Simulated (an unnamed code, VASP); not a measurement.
# Cross-check of GeF2 between VASP and the unnamed code, part 2 of 3

Wanted: the spread between two codes on one cell, functional and k mesh. The cell is generated by rule, not measured, and may not be a known phase. The cell is taken from a series of runs on this material, whose earlier steps may have relaxed, scaled, displaced or heated it; both programs get it as it stands.

VASP 6.6.1 and the unnamed code.

So far: Starting point; the unnamed code: zone-centre phonons, PBEsol.

## (3) VASP: zone-centre phonons, PBEsol

Level of this step: PBEsol; plane waves and PAW (Ge_d, F); invented cell (VASP).

The same cell, functional and mesh now go to VASP, with its own data sets.

Lines of VASP's logs that name or quote its potential files are left out.

Contents of INCAR:

```
SYSTEM = GeF2
PREC = Accurate
ENCUT = 600
EDIFF = 1E-08
NELM = 120
ISMEAR = 0
SIGMA = 0.01
LREAL = .FALSE.
ALGO = Normal
GGA = PS
NBANDS = 20
LORBIT = 11
LWAVE = .FALSE.
LCHARG = .FALSE.
ISIF = 2
IBRION = 8
LEPSILON = .TRUE.
LASPH = .TRUE.
GGA_COMPAT = .FALSE.
EFERMI = MIDGAP
KPAR = 2
```

Contents of POSCAR:

```
GeF2
1.0
    0.0000000000      2.7266772251      2.7266772251
    2.7266772251      0.0000000000      2.7266772251
    2.7266772251      2.7266772251      0.0000000000
Ge F
1 2
Direct
    0.0000000000      0.0000000000      0.0000000000
    0.2500000000      0.2500000000      0.2500000000
    0.7500000000      0.7500000000      0.7500000000
```

Contents of KPOINTS:

```
Automatic mesh
0
Gamma
8 8 8
0 0 0
```

Potentials, in the order of the species: Ge_d and F (PBE family, release 64).

Started as:

```sh
$ mpirun -np 2 vasp_std
```

Output:

```text
[banner, memory and clock lines left out]
running    2 mpi-ranks, on    1 nodes
 distrk:  each k-point on    1 cores,    2 groups
 distr:  one band on    1 cores,    1 groups

 POSCAR found type information on POSCAR GeF
 POSCAR found :  2 types and       3 ions
|                                                                             |
|               ----> ADVICE to this user running VASP <----                  |
|                                                                             |
|     You enforced a specific xc type in the INCAR file but a different       |
|     [... a line on the potential file left out ...]
|     I HOPE YOU KNOW WHAT YOU ARE DOING!                                     |
|                                                                             |

 LDA part: xc-table for (Slater+PW92), standard interpolation
 POSCAR, INCAR and KPOINTS ok, starting setup
 FFT: planning ... GRIDC
 FFT: planning ... GRID_SOFT
 FFT: planning ... GRID
 WAVECAR not read
 entering main loop
       N       E                     dE             d eps       ncg     rms          rms(c)
DAV:   1     0.273780101492E+03    0.27378E+03   -0.15959E+04  1404   0.358E+03
DAV:   2     0.194719010952E+02   -0.25431E+03   -0.23984E+03  1224   0.768E+02
DAV:   3    -0.147698868972E+02   -0.34242E+02   -0.33868E+02  1304   0.165E+02
DAV:   4    -0.158799628398E+02   -0.11101E+01   -0.11090E+01  1300   0.318E+01
DAV:   5    -0.158970960486E+02   -0.17133E-01   -0.17133E-01  1292   0.446E+00    0.665E+00
DAV:   6    -0.145938345356E+02    0.13033E+01   -0.63310E+00  1624   0.284E+01    0.244E+00
DAV:   7    -0.145775252149E+02    0.16309E-01   -0.30147E-01  1196   0.376E+00    0.132E+00
DAV:   8    -0.145703274929E+02    0.71977E-02   -0.67538E-02  1376   0.294E+00    0.366E-01
DAV:   9    -0.145689057344E+02    0.14218E-02   -0.11615E-02  1608   0.109E+00    0.871E-02
DAV:  10    -0.145695176766E+02   -0.61194E-03   -0.96551E-04  1312   0.445E-01    0.304E-02
DAV:  11    -0.145695168619E+02    0.81478E-06   -0.61012E-05  1396   0.112E-01    0.730E-03
DAV:  12    -0.145695243928E+02   -0.75310E-05   -0.14220E-05  1204   0.415E-02    0.187E-03
DAV:  13    -0.145695243756E+02    0.17212E-07   -0.72948E-07  1376   0.221E-02    0.415E-04
DAV:  14    -0.145695244079E+02   -0.32237E-07   -0.96089E-08  1236   0.518E-03    0.259E-04
DAV:  15    -0.145695244070E+02    0.82036E-09   -0.19142E-08  1152   0.255E-03
   1 F= -.14569524E+02 E0= -.14569524E+02  d E =0.000000E+00
 Linear response reoptimize wavefunctions to high precision
DAV:   1    -0.145695244152E+02   -0.81959E-08   -0.22603E-09   996   0.122E-03
DAV:   2    -0.145695244154E+02   -0.14234E-09   -0.40663E-10   696   0.205E-04
DAV:   3    -0.145695244153E+02    0.52296E-10   -0.44458E-11   652   0.739E-05
 Linear response G [H, r] |phi>, progress :
  Direction:   1
       N       E                     dE             d eps       ncg     rms
RMM:   1    -0.607521620635E+02   -0.60752E+02    0.78560E+02  1421   0.495E+02
RMM:   2    -0.769553287808E+02   -0.16203E+02   -0.33800E+01  2145   0.463E+01
RMM:   3    -0.770539041286E+02   -0.98575E-01   -0.16091E+00  2369   0.814E+00
RMM:   4    -0.770401856059E+02    0.13719E-01   -0.69529E-02  2402   0.172E+00
RMM:   5    -0.770407740174E+02   -0.58841E-03   -0.44807E-03  2484   0.458E-01
RMM:   6    -0.770408509679E+02   -0.76950E-04   -0.63422E-04  2444   0.130E-01
RMM:   7    -0.770408653245E+02   -0.14357E-04   -0.12886E-04  2473   0.496E-02
RMM:   8    -0.770408712651E+02   -0.59405E-05   -0.56665E-05  2367   0.242E-02
RMM:   9    -0.770408727293E+02   -0.14642E-05   -0.37306E-05  2254   0.144E-02
RMM:  10    -0.770408719351E+02    0.79420E-06   -0.11776E-05  2011   0.918E-03
RMM:  11    -0.770408759579E+02   -0.40228E-05   -0.60500E-05  1842   0.660E-03
RMM:  12    -0.770408770948E+02   -0.11369E-05   -0.75222E-05  1698   0.600E-03
RMM:  13    -0.770408756971E+02    0.13977E-05   -0.64235E-05  1660   0.563E-03
RMM:  14    -0.770408758803E+02   -0.18319E-06   -0.63860E-05  1648   0.556E-03
RMM:  15    -0.770408756621E+02    0.21820E-06   -0.59926E-05  1651   0.558E-03
 Linear response G [H, r] |phi>, progress :
  Direction:   2
       N       E                     dE             d eps       ncg     rms
RMM:   1    -0.610260708078E+02   -0.61026E+02    0.76605E+02  1416   0.486E+02
RMM:   2    -0.749860110724E+02   -0.13960E+02   -0.31407E+01  2152   0.451E+01
RMM:   3    -0.752956490629E+02   -0.30964E+00   -0.18272E+00  2389   0.800E+00
RMM:   4    -0.752599023549E+02    0.35747E-01   -0.58788E-02  2407   0.152E+00
RMM:   5    -0.752600698650E+02   -0.16751E-03   -0.71935E-03  2459   0.381E-01
RMM:   6    -0.752597339028E+02    0.33596E-03   -0.83318E-04  2457   0.108E-01
RMM:   7    -0.752597101876E+02    0.23715E-04   -0.22741E-04  2462   0.420E-02
[...]
dielectric tensor                  component  1 :     4.266    -0.199    -0.255
 Linear response to external field (no local field effect), progress :
  Direction:   2
       N       E                     dE             d eps       ncg     rms          rms(c)
RMM:   1    -0.828320417032E-01   -0.82832E-01    0.13357E+00  1266   0.144E+01
RMM:   2    -0.328043959099E+00   -0.24521E+00   -0.63562E-02  2289   0.139E+00
RMM:   3    -0.328286048476E+00   -0.24209E-03   -0.20293E-03  2257   0.242E-01
[...]
Linear response to external field, progress :
  Direction:   2
       N       E                     dE             d eps       ncg     rms          rms(c)
RMM:   1    -0.110601752229E+00   -0.11060E+00    0.12041E+00  2671   0.145E+01
RMM:   2    -0.364331681557E+00   -0.25373E+00   -0.60404E-02  4622   0.135E+00    0.119E+00
RMM:   3    -0.337971252434E+00    0.26360E-01   -0.11942E-02  4221   0.893E-01    0.598E-01
RMM:   4    -0.347087614009E+00   -0.91164E-02   -0.96376E-03  4635   0.818E-01    0.109E-01
RMM:   5    -0.352029833541E+00   -0.49422E-02   -0.58529E-04  4556   0.199E-01    0.152E-02
RMM:   6    -0.352531927965E+00   -0.50209E-03   -0.26314E-05  4572   0.385E-02    0.968E-03
RMM:   7    -0.352711099987E+00   -0.17917E-03   -0.61922E-06  4493   0.164E-02    0.135E-03
RMM:   8    -0.352731779449E+00   -0.20679E-04   -0.26896E-07  4564   0.290E-03    0.850E-04
RMM:   9    -0.352733232367E+00   -0.14529E-05   -0.74089E-08  4454   0.190E-03    0.197E-04
RMM:  10    -0.352732967078E+00    0.26529E-06   -0.36499E-08  4198   0.389E-04    0.137E-04
RMM:  11    -0.352731161190E+00    0.18059E-05    0.29856E-08  4007   0.273E-04    0.213E-05
RMM:  12    -0.352730501298E+00    0.65989E-06    0.24960E-08  2672   0.780E-05    0.132E-05
RMM:  13    -0.352730547130E+00   -0.45832E-07    0.20195E-08  1721   0.481E-05    0.488E-06
 change of polarisation eV/A/(eV/A) component  2 :    -0.008     0.647     0.021
 dielectric tensor                  component  2 :    -0.034     3.887     0.093
 Linear response to external field, progress :
  Direction:   3
       N       E                     dE             d eps       ncg     rms          rms(c)
RMM:   1    -0.110606132970E+00   -0.11061E+00    0.12041E+00  2672   0.145E+01
RMM:   2    -0.364331814149E+00   -0.25373E+00   -0.60451E-02  4620   0.135E+00    0.119E+00
RMM:   3    -0.337971609030E+00    0.26360E-01   -0.11932E-02  4216   0.893E-01    0.598E-01
RMM:   4    -0.347088109248E+00   -0.91165E-02   -0.96331E-03  4631   0.818E-01    0.109E-01
RMM:   5    -0.352029449469E+00   -0.49413E-02   -0.58519E-04  4558   0.199E-01    0.152E-02
RMM:   6    -0.352532299707E+00   -0.50285E-03   -0.26315E-05  4572   0.385E-02    0.968E-03
RMM:   7    -0.352711083473E+00   -0.17878E-03   -0.61837E-06  4494   0.164E-02    0.135E-03
RMM:   8    -0.352731757552E+00   -0.20674E-04   -0.26929E-07  4564   0.290E-03    0.850E-04
RMM:   9    -0.352733183478E+00   -0.14259E-05   -0.74101E-08  4456   0.190E-03    0.197E-04
RMM:  10    -0.352732940548E+00    0.24293E-06   -0.36625E-08  4191   0.388E-04    0.138E-04
RMM:  11    -0.352731148952E+00    0.17916E-05    0.31754E-08  4011   0.272E-04    0.207E-05
RMM:  12    -0.352730497119E+00    0.65183E-06    0.23810E-08  2685   0.780E-05    0.131E-05
RMM:  13    -0.352730544999E+00   -0.47880E-07    0.12497E-08  1710   0.482E-05    0.491E-06
 change of polarisation eV/A/(eV/A) component  3 :     0.012     0.005     0.647
 dielectric tensor                  component  3 :     0.054     0.020     3.887
 Linear response DOF=           2
 Linear response progress:
  Degree of freedom:   1/  2
       N       E                     dE             d eps       ncg     rms          rms(c)
RMM:   1    -0.188474670469E+00   -0.18847E+00    0.23737E+00  2908   0.322E+01
RMM:   2    -0.193010139563E+00   -0.45355E-02   -0.68544E-03  4206   0.706E-01    0.732E-02
RMM:   3    -0.192426173716E+00    0.58397E-03   -0.29723E-04  4325   0.154E-01    0.383E-02
RMM:   4    -0.191888246891E+00    0.53793E-03   -0.77012E-05  4632   0.829E-02    0.834E-03
RMM:   5    -0.191850136126E+00    0.38111E-04   -0.78281E-06  4778   0.248E-02    0.131E-03
RMM:   6    -0.191836538769E+00    0.13597E-04   -0.20816E-06  4938   0.112E-02    0.870E-04
RMM:   7    -0.191841197042E+00   -0.46583E-05   -0.94568E-07  4722   0.489E-03    0.175E-04
RMM:   8    -0.191840991094E+00    0.20595E-06   -0.28729E-07  4936   0.241E-03    0.129E-04
RMM:   9    -0.191843891742E+00   -0.29006E-05   -0.31172E-07  4762   0.128E-03    0.651E-05
RMM:  10    -0.191843050866E+00    0.84088E-06   -0.12656E-06  4836   0.734E-04    0.423E-05
RMM:  11    -0.191843370940E+00   -0.32007E-06   -0.12793E-06  4863   0.411E-04    0.232E-05
RMM:  12    -0.191843567546E+00   -0.19661E-06   -0.79230E-07  5026   0.251E-04    0.113E-05
RMM:  13    -0.191843665765E+00   -0.98219E-07   -0.47383E-07  5048   0.156E-04    0.647E-06
RMM:  14    -0.191843774331E+00   -0.10857E-06   -0.26968E-07  5031   0.104E-04    0.254E-07
RMM:  15    -0.191843770522E+00    0.38094E-08   -0.16547E-07  4464   0.687E-05    0.127E-06
RMM:  16    -0.191843778236E+00   -0.77138E-08   -0.10512E-07  3978   0.479E-05    0.138E-06
RMM:  17    -0.191843778116E+00    0.12011E-09   -0.86517E-08  3153   0.350E-05    0.185E-06
 first order change of Fermi-energy  -0.87141E-04
 force on displaced ion       1 direction 1 :   1.011   0.000   0.000
 Born effective charge ion    1 direction 1 :   3.503   0.000   0.000
 Linear response progress:
  Degree of freedom:   2/  2
       N       E                     dE             d eps       ncg     rms          rms(c)
RMM:   1    -0.536353640339E+00   -0.53635E+00    0.65043E-01  7370   0.432E+00
RMM:   2    -0.532298713951E+00    0.40549E-02   -0.62958E-03  6598   0.672E-01    0.760E-02
RMM:   3    -0.533385794136E+00   -0.10871E-02   -0.32221E-04  6705   0.165E-01    0.421E-02
RMM:   4    -0.534697323464E+00   -0.13115E-02   -0.17375E-04  6681   0.105E-01    0.783E-03
RMM:   5    -0.534768839816E+00   -0.71516E-04   -0.14603E-05  7109   0.301E-02    0.244E-03
RMM:   6    -0.534693175473E+00    0.75664E-04   -0.26370E-06  6900   0.118E-02    0.790E-04
RMM:   7    -0.534709808948E+00   -0.16633E-04   -0.17248E-07  7044   0.341E-03    0.247E-04
RMM:   8    -0.534704747726E+00    0.50612E-05   -0.23662E-08  7039   0.109E-03    0.499E-05
RMM:   9    -0.534704650813E+00    0.96913E-07   -0.27124E-09  7143   0.412E-04    0.288E-05
RMM:  10    -0.534704745229E+00   -0.94416E-07   -0.68239E-10  7190   0.198E-04    0.856E-06
RMM:  11    -0.534704651164E+00    0.94065E-07    0.57816E-10  6788   0.828E-05    0.366E-06
RMM:  12    -0.534704713444E+00   -0.62281E-07   -0.80130E-11  6765   0.442E-05    0.876E-07
RMM:  13    -0.534704720696E+00   -0.72519E-08   -0.13840E-11  5235   0.283E-05    0.319E-07
 first order change of Fermi-energy   0.15224E-04
 force on displaced ion       2 direction 1 :  -2.062   0.000   0.000
 Born effective charge ion    2 direction 1 :  -1.752   0.000   0.000
 Born effective charges drift removed
 Linear response finished
```

Hardware: 2 MPI ranks of Intel Xeon Platinum 8259CL at 2.50GHz (Skylake/Cascade Lake), shared host.

(Continued in part 3 of 3.)

[Lines on the potential files, build, host, timing and source positions are cut from VASP's logs without a mark.]

[Logs are printed without paths, hosts, clocks, repeated set-up lines and the standing remarks that a program may print on its own settings, such as how far it seeks lower states.]

[Hosts, paths, dates, database ids (printed as entryN), source tags and the programs' standing remarks are cut or masked in the printed files.]

[VASP runs that did not converge can be left out without a line of their own.]
